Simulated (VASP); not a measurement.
# MoSeS in VASP: single point with PBEsol+D3(BJ)

Aim: the single point of MoSeS with PBEsol+D3(BJ).

Everything below comes from runs of VASP 6.6.1. Logs are shortened: lines on timing, memory, paths and dates and some standing lists are left out, and cuts for length are marked.

### 1 The slab as given

The cell holds a slab with vacuum, 3 atoms: a = 3.150 Å, b = 3.150 Å, c = 24.540 Å, α = 90.00°, β = 90.00°, γ = 120.00°.

The cell was built by a generator and needn't be a form met in nature.

### 2 Single point, PBEsol+D3(BJ)

Contents of INCAR:

```
SYSTEM = MoSeS
ALGO = Normal ; DIPOL = 0.5 0.5 0.632
EDIFF = 1E-6 ; ENCUT = 520
GGA = PS ; IDIPOL = 3
ISIF = 2 ; ISMEAR = 0
IVDW = 12 ; LASPH = .TRUE.
LCHARG = .FALSE. ; LDIPOL = .TRUE.
LREAL = .FALSE. ; LWAVE = .FALSE.
NBANDS = 20 ; NELM = 100
PREC = Accurate ; SIGMA = 0.04
```

Contents of KPOINTS:

```
k-points
0
G
  12 12 1
  0 0 0
```

Contents of POSCAR:

```
MoSeS
1.0
    3.1496203250      0.0000000000      0.0000000000
   -1.5748101625      2.7276512137      0.0000000000
    0.0000000000      0.0000000000     24.5400000000
S Mo Se
1 1 1
Direct
    0.6666666667      0.3333333333      0.5668357586
    0.3333333333      0.6666666667      0.6294553502
    0.6666666667      0.3333333333      0.6992927498
```

Potentials or basis: VASP PAW PBE potentials, release 64 (S, Mo_sv, Se).

The run is started by

```
$ cat potpaw_PBE.64/S/POTCAR potpaw_PBE.64/Mo_sv/POTCAR potpaw_PBE.64/Se/POTCAR > POTCAR
$ mpirun -np 1 vasp_std > vasp.out
```

OUTCAR:

```text
SYSTEM = MoSeS
   EDIFF = 1E-6
   ENCUT = 520
   GGA = PS
   ISIF = 2
   ISMEAR = 0
   IVDW = 12
   LASPH = .TRUE.
   LREAL = .FALSE.
   NELM = 100
   PREC = Accurate
 IVDW          = 12

 ion  position               nearest neighbor table
   1  0.667  0.333  0.567-   2 2.38   2 2.38   2 2.38
   2  0.333  0.667  0.629-   1 2.38   1 2.38   1 2.38   3 2.50   3 2.50   3 2.50
   3  0.667  0.333  0.699-   2 2.50   2 2.50   2 2.50

  LATTYP: Found a hexagonal cell.
 ALAT       =     3.1496203250
 C/A-ratio  =     7.7914153034

  Lattice vectors:

 A1 = (   3.1496203250,   0.0000000000,   0.0000000000)
 A2 = (  -1.5748101625,   2.7276512137,   0.0000000000)
 A3 = (   0.0000000000,   0.0000000000,  24.5400000000)

Analysis of symmetry for initial positions (statically):
=====================================================================
 Subroutine PRICEL returns:
 Original cell was already a primitive cell.

 Routine SETGRP: Setting up the symmetry group for a
 hexagonal supercell.

 Subroutine GETGRP returns: Found  6 space group operations
 (whereof  6 operations were pure point group operations)
 out of a pool of 24 trial point group operations.

The static configuration has the point symmetry C_3v.

Analysis of symmetry for dynamics (positions and initial velocities):
=====================================================================
 Subroutine PRICEL returns:
 Original cell was already a primitive cell.

 Routine SETGRP: Setting up the symmetry group for a
 hexagonal supercell.

 Subroutine GETGRP returns: Found  6 space group operations
 (whereof  6 operations were pure point group operations)
 out of a pool of 24 trial point group operations.

The dynamic configuration has the point symmetry C_3v.

 Subroutine INISYM returns: Found  6 space group operations
 (whereof  6 operations are pure point group operations),
 and found     1 'primitive' translations

----------------------------------------------------------------------------------------

                                     Primitive cell

  volume of cell :     210.8248

  direct lattice vectors                    reciprocal lattice vectors
     3.149620325  0.000000000  0.000000000     0.317498586  0.183307894  0.000000000
    -1.574810162  2.727651214  0.000000000     0.000000000  0.366615788  0.000000000
     0.000000000  0.000000000 24.540000000     0.000000000  0.000000000  0.040749796

  length of vectors
     3.149620325  3.149620325 24.540000000     0.366615788  0.366615788  0.040749796

  position of ions in fractional coordinates (direct lattice)
     0.666666667  0.333333333  0.566835759
     0.333333333  0.666666667  0.629455350
     0.666666667  0.333333333  0.699292750

  ion indices of the primitive-cell ions
   primitive index   ion index
                 1           1
                 2           2
                 3           3

----------------------------------------------------------------------------------------

 KPOINTS: k-points

Automatic generation of k-mesh.
 Grid dimensions read from file:
 generate k-points for:   12   12    1

 Generating k-lattice:

  Cartesian coordinates                     Fractional coordinates (reciprocal lattice)
     0.026458216  0.015275658  0.000000000     0.083333333 -0.000000000  0.000000000
     0.000000000  0.030551316  0.000000000     0.000000000  0.083333333  0.000000000
     0.000000000  0.000000000  0.040749796     0.000000000  0.000000000  1.000000000

  Length of vectors
     0.030551316  0.030551316  0.040749796

  Shift w.r.t. Gamma in fractional coordinates (k-lattice)
     0.000000000  0.000000000  0.000000000

 Subroutine IBZKPT returns following result:
 ===========================================

 Found     19 irreducible k-points:

 Following reciprocal coordinates:
            Coordinates               Weight
  0.000000  0.000000  0.000000      1.000000
  0.083333  0.000000  0.000000      6.000000
  0.166667  0.000000  0.000000      6.000000
  0.250000  0.000000  0.000000      6.000000
  0.333333  0.000000  0.000000      6.000000
  0.416667  0.000000  0.000000      6.000000
[... 11 lines left out ...]
  0.333333  0.250000  0.000000     12.000000
  0.333333  0.333333  0.000000      2.000000
   k-points           NKPTS =     19   k-points in BZ     NKDIM =     19   number of bands    NBANDS=     20
   number of dos      NEDOS =    301   number of ions     NIONS =      3
   total plane-waves  NPLWV = 110592
   dimension x,y,z NGX =    24 NGY =   24 NGZ =  192
   dimension x,y,z NGXF=    48 NGYF=   48 NGZF=  384
   ions per type =               1   1   1
   NGX,Y,Z   is equivalent  to a cutoff of  12.67, 12.67, 13.01 a.u.
   NGXF,Y,Z  is equivalent  to a cutoff of  25.34, 25.34, 26.01 a.u.
 SYSTEM =  MoSeS
   PREC   = accura    normal or accurate (medium, high low for compatibility)
   ISTART =      0    job   : 0-new  1-cont  2-samecut
   ICHARG =      2    charge: 1-file 2-atom 10-const
   ISPIN  =      1    spin polarized calculation?
   LNONCOLLINEAR =      F non collinear calculations
   LSORBIT =      F    spin-orbit coupling
   LASPH  =      T    aspherical Exc in radial PAW
   ENCUT  =  520.0 eV  38.22 Ry    6.18 a.u.   5.86  5.86 45.63*2*pi/ulx,y,z
   NELM   =    100;   NELMIN=  2; NELMDL= -5     # of ELM steps
   EDIFF  = 0.1E-05   stopping-criterion for ELM
   LREAL  =      F    real-space projection
   EDIFFG = 0.1E-04   stopping-criterion for IOM
   NSW    =      0    number of steps for IOM
   IBRION =     -1    ionic relax: 0-MD 1-quasi-New 2-CG
   NFREE  =      0    steps in history (QN), initial steepest desc. (CG)
   ISIF   =      2    stress and relaxation
   ISYM   =      2    0-nonsym 1-usesym 2-fastsym
   POTIM  = 0.5000    time-step for ionic-motion
   TEBEG  =    0.0;   TEEND  =   0.0 temperature during run
   PSTRESS=    0.0 pullay stress
   NELECT =      26.0000    total number of electrons
   NUPDOWN=      -1.0000    fix difference up-down
   EMIN   =  10.00;   EMAX   =-10.00  energy-range for DOS
   EFERMI =   0.00;   METHOD = LEGACY
   ISMEAR =     0;   SIGMA  =   0.04  broadening in eV -4-tet -1-fermi 0-gaus
   EFERMI_NEDOS =   21; number of points for ismear=-14 and -15
   IALGO  =     38    algorithm
   IMIX   =      4    mixing-type and parameters
     AMIX     =   0.40;   BMIX     =  1.00
     AMIX_MAG =   1.60;   BMIX_MAG =  1.00
  volume/ion in A,a.u.               =      70.27       474.24
  Fermi-wavevector in a.u.,A,eV,Ry     =   0.814877  1.539894  9.034603  0.664025
  Thomas-Fermi vector in A             =   1.924863
   LORBIT       =      0    0 simple, 1 ext, 2 COOP (PROOUT), +10 PAW based schemes
   GGA     = PS    functional components
   LHFCALC =     F    Hartree Fock is set to
   AEXX    =    0.0000 exact exchange contribution
   IVDW    =    12    specifies the selected vdW correction
   LEPSILON=     F    determine dielectric tensor
   LRPA    =     F    only Hartree local field effects (RPA)
 non-spin polarized calculation
 Gauss-broadening in eV      SIGMA  =   0.04
  energy-cutoff  :      520.00
  volume of cell :      210.82
 maximum number of plane-waves:      5700
 NGX is ok and might be reduce to    24
   NGX = 11   NGY = 11   NGZ = 91

 dipolmoment           0.000000      0.000000      0.000018 electrons x Angstroem

 number of electron      26.0000000 magnetization

 dipolmoment           0.000000      0.000000     -0.034117 electrons x Angstroem

 Free energy of the ion-electron system (eV)
  ---------------------------------------------------
  ext. energy  EPLUGINS =         0.00000000
  ---------------------------------------------------
  free energy    TOTEN  =       -22.45479976 eV

  energy without entropy =      -22.45479976  energy(sigma->0) =      -22.45479976

 E-fermi :  -2.1994     XC(G=0):  -3.2910

 val. band max:       -2.3903099166   @ k =   0.3333   0.3333   0.0000
 cond. band min:      -0.7072018845   @ k =   0.1667   0.1667   0.0000
 fundamental gap:      1.6831080321
 Fermi energy:        -2.1994359539

 k-point     1 :       0.0000    0.0000    0.0000
  band No.  band energies     occupation
      1     -63.0077      2.00000
      2     -37.2629      2.00000
      3     -36.9535      2.00000
      4     -36.9535      2.00000
      5     -16.9502      2.00000
      6     -15.5697      2.00000
[... 12 lines left out ...]
     19       3.2268      0.00000
     20       3.2442      0.00000

 k-point     2 :       0.0833    0.0000    0.0000
  band No.  band energies     occupation
      1     -63.0048      2.00000
      2     -37.2571      2.00000
      3     -36.9825      2.00000
      4     -36.9601      2.00000
      5     -16.8385      2.00000
      6     -15.5127      2.00000
[... 12 lines left out ...]
     19       3.3686      0.00000
     20       3.4168      0.00000

 k-point     3 :       0.1667    0.0000    0.0000
  band No.  band energies     occupation
      1     -62.9967      2.00000
      2     -37.2410      2.00000
      3     -37.0608      2.00000
      4     -36.9779      2.00000
      5     -16.5181      2.00000
      6     -15.3501      2.00000
[... 12 lines left out ...]
     19       3.7843      0.00000
     20       3.8358      0.00000

 k-point     4 :       0.2500    0.0000    0.0000
  band No.  band energies     occupation
      1     -62.9858      2.00000
      2     -37.2189      2.00000
      3     -37.1663      2.00000
      4     -37.0021      2.00000
      5     -16.0350      2.00000
      6     -15.1085      2.00000
[... 314 lines left out ...]
 k-point    18 :       0.3333    0.2500    0.0000
  band No.  band energies     occupation
      1     -62.9597      2.00000
      2     -37.3004      2.00000
      3     -37.1723      2.00000
      4     -37.1664      2.00000
      5     -14.5944      2.00000
      6     -14.3425      2.00000
[... 12 lines left out ...]
     19       5.6451      0.00000
     20       6.7112      0.00000

 k-point    19 :       0.3333    0.3333    0.0000
  band No.  band energies     occupation
      1     -62.9582      2.00000
      2     -37.2685      2.00000
      3     -37.2219      2.00000
      4     -37.1634      2.00000
      5     -14.5065      2.00000
      6     -14.2770      2.00000
[... 12 lines left out ...]
     19       4.7830      0.00000
     20       7.0815      0.00000

------------------------ aborting loop because EDIFF is reached ----------------------------------------

 vacuum level on the upper side and lower side of the slab       (xc-potential included)        -0.361         0.343

 Edisp (eV)   -0.82431

 E8    (eV) :    -0.5520

  FORCE on cell =-STRESS in cart. coord.  units (eV):
  Direction    XX          YY          ZZ          XY          YZ          ZX
  --------------------------------------------------------------------------------------
  -------------------------------------------------------------------------------------
  Total       0.84189     0.84189     0.19516    -0.00000    -0.00000     0.00000
  in kB       6.39800     6.39800     1.48310    -0.00000    -0.00000     0.00000
  external pressure =        4.76 kB  Pullay stress =        0.00 kB

 VOLUME and BASIS-vectors are now :
 -----------------------------------------------------------------------------
  energy-cutoff  :      520.00
  volume of cell :      210.82
      direct lattice vectors                 reciprocal lattice vectors
     3.149620325  0.000000000  0.000000000     0.317498586  0.183307894  0.000000000
    -1.574810162  2.727651214  0.000000000     0.000000000  0.366615788  0.000000000
     0.000000000  0.000000000 24.540000000     0.000000000  0.000000000  0.040749796

 POSITION                                       TOTAL-FORCE (eV/Angst)
 -----------------------------------------------------------------------------------
      1.57481      0.90922     13.91015        -0.000000      0.000000     -0.069389
     -0.00000      1.81843     15.44683         0.000000     -0.000000      0.006819
      1.57481      0.90922     17.16064        -0.000000      0.000000      0.062570
 -----------------------------------------------------------------------------------
    total drift:                                0.000000     -0.000000     -0.000237

  FREE ENERGIE OF THE ION-ELECTRON SYSTEM (eV)
  ---------------------------------------------------
  free  energy   TOTEN  =       -23.2791101668 eV

  energy  without entropy=      -23.2791101668  energy(sigma->0) =      -23.27911017

 vacuum level on the upper side and lower side of the slab         2.849         3.568
```

Run time: 2.5 min. Hardware: 1 thread of Intel Xeon Platinum 8488C (Sapphire Rapids), shared host; peak memory 0.36 GiB.

What came out:

```
Free energy                : -23.2791 eV
Largest force              : 0.069 eV/Å
Band gap on the k mesh     : 1.68 eV, indirect (least direct gap 1.90 eV)
Dispersion energy per atom : -0.275 eV
```

Forces in eV/Å, atoms in the order of the input:
```
S    0.000  0.000 -0.069
Mo   0.000  0.000  0.007
Se   0.000  0.000  0.063
```

Caveat: the PAW data sets were made with another functional, which shifts forces and pressure a little.
